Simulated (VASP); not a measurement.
P on the Si site in a 64-atom supercell of Si (diamond). Calculation: PBE GGA, VASP's PBE PAW potentials (set 64) (plane waves; VASP). Run with PREC = Normal, LREAL = Auto, EDIFF = 1E-5, 400 eV cut-off, 1×1×1 Γ-centred mesh, Gaussian smearing of 0.050 eV, potentials Si P.

The supercell is sampled at Γ alone, which is coarse: total energies, pressure and levels can be off, energies of defects by several tenths of an eV.

The cell is small, and no image-charge or alignment corrections are applied, so charged states are rough. Cells without a magnetic element ran without spin where the electron count is even or the host is a metal, so triplet states are missed.

```csv
charge q,"E(defect, q) − E(host) (eV)"
+2,-11.737
+1,-6.072
0,0.093
-1,6.284
-2,12.583
```

In the host supercell the valence-band maximum lies at 5.668 eV and the gap is 0.73 eV.

### Question
With the elements' solids or diatomic molecules as reservoirs, the host's own from the same supercell (μ(P) = -5.377 eV, μ(Si) = -5.321 eV), what is the formation energy of the neutral defect?

### Answer
E_f = 0.093 − (-5.377) + (-5.321) = 0.15 eV.

### Question
By these raw, uncorrected energies, which charge states come out lowest as the Fermi level moves from the valence to the conduction band, and where are the transition levels above the valence-band maximum?

### Answer
With E_f(q) = E(q) − E(host) + q(E_VBM + E_F) + const, the lowest state runs +1 → 0 → -1 → -2, with ε(+1/0) = 0.50 eV, ε(0/-1) = 0.52 eV, ε(-1/-2) = 0.63 eV. These deep levels are artefacts of the small, uncorrected cell sampled at Γ alone. In real silicon P is a shallow donor: its +1/0 level lies just below the conduction band, and +1 is the stable state over nearly the whole gap. The electrons added in the -1 and -2 cells go into conduction-band-like states, not into deep levels of P.

Runs of the series that failed, ran out of time, didn't relax or are held back are left out.

The total moment is imposed (NUPDOWN), so this need not be the lowest spin state.
